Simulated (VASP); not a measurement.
All values below come from PBE GGA, VASP's PBE PAW potentials (set 64) (plane waves; VASP 6.6.1).

Input for VASP

### INCAR
```
ALGO = Normal
EDIFF = 1E-6
ENCUT = 400
GGA = PE
ISIF = 2
ISMEAR = -1
LASPH = .TRUE.
LCHARG = .FALSE.
LREAL = .FALSE.
LWAVE = .FALSE.
NBANDS = 20
NELM = 100
PREC = Accurate
SIGMA = 0.01
SYSTEM = Be2C
```

### KPOINTS
```
Automatic mesh
0
Gamma
9 9 9
0.5 0.5 0.5
```

### POSCAR
```
Be2C
1
    0.0000000000     2.1622550000     2.1622550000
    2.1622550000     0.0000000000     2.1622550000
    2.1622550000     2.1622550000     0.0000000000
Be C
2 1
Direct
  0.7500000000   0.7500000000   0.7500000000
  0.2500000000   0.2500000000   0.2500000000
  0.0000000000   0.0000000000   0.0000000000
```

POTCAR, in this order: Be C (PBE.64 set). Program: vasp_std.

Question: What will the output report for the number of irreducible k-points (NKPTS), largest plane-wave count, number of space-group operations, FFT grid (NGX, NGY, NGZ)?

Answer: 
```json
{
  "number of irreducible k-points (NKPTS)": "85",
  "largest_plane_wave_count": "376",
  "number_of_space_group_operations": "48",
  "FFT grid (NGX, NGY, NGZ)": "20 × 20 × 20"
}
```

The structure comes from a computed database's Be2C entry; how it stands against other phases isn't given here. The cell was not relaxed at this level. The run is one of a series of settings (NBANDS = 20 against the base run), some of them coarse on purpose.
